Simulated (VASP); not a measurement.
A run of VASP 6.6.1 is set up as follows.

POSCAR

```
K2CdBr
1.0
   -6.5161970000      0.0000000000      0.0000000000
    0.0000000000     -4.3397590000      5.5268610000
    0.0000000000      4.3397590000      5.5268610000
K Br Cd
4 2 2
Direct
    0.7500000000      0.3213000000      0.0147000000
    0.2500000000      0.0147000000      0.3213000000
    0.7500000000      0.9547000000      0.6869000000
    0.2500000000      0.6869000000      0.9547000000
    0.7500000000      0.7719000000      0.2281000000
    0.2500000000      0.2281000000      0.7719000000
    0.0000000000      0.4907000000      0.4907000000
    0.5000000000      0.4907000000      0.4907000000
```

Contents of INCAR.step1:

```
SYSTEM = K2CdBr
ALGO = Normal
EDIFF = 1E-4
ENCUT = 520
GGA = PE
ISMEAR = -1
LASPH = .TRUE.
LCHARG = .FALSE.
LREAL = .FALSE.
LWAVE = .TRUE.
NBANDS = 47
NELM = 60
PREC = Accurate
SIGMA = 0.1
```

The input INCAR.step2:

```
SYSTEM = K2CdBr
ALGO = Normal
EDIFF = 1E-7
ENCUT = 520
ISIF = 2
ISMEAR = -1
ISTART = 1
LASPH = .TRUE.
LCHARG = .TRUE.
LELF = .TRUE.
LMIXTAU = .TRUE.
LREAL = .FALSE.
LVHAR = .TRUE.
LWAVE = .FALSE.
METAGGA = R2SCAN
NBANDS = 47
NELM = 60
PREC = Accurate
SIGMA = 0.1
```

Contents of KPOINTS:

```
k-points
0
G
  3 3 3
  0 0 0
```

Potentials or basis: VASP PAW PBE potentials, release 64 (K_sv, Br, Cd).

Run with:

```sh
$ cat potpaw_PBE.64/K_sv/POTCAR potpaw_PBE.64/Br/POTCAR potpaw_PBE.64/Cd/POTCAR > POTCAR
$ cp INCAR.step1 INCAR
$ mpirun -np 1 vasp_std > vasp.out
$ cp INCAR.step2 INCAR
$ mpirun -np 1 vasp_std > vasp.out
```

Q: Predict the band gap on the k mesh.

A: None (metal or under the smearing width).

Q: What does it give for the largest force?

A: 2.437 eV/Å.

Q: Predict the pressure.

A: 0.5 GPa.

Forces on the atoms (eV/Å):
```
K    0.000  0.026  0.073
K    0.000 -0.026  0.073
K    0.000 -0.159 -0.059
K    0.000  0.159 -0.059
Br   0.000 -2.436  0.051
Br   0.000  2.436  0.051
Cd   0.000  0.000 -0.066
Cd   0.000  0.000 -0.066
```

Caveat: the PAW data sets were made with another functional, which shifts forces and pressure a little.

The r2SCAN single point behind this (8 atoms in its input) took 8.4 min (wall time) on one MPI rank of AMD EPYC 7R13 (Zen 3). The host was shared, so the time is rough.
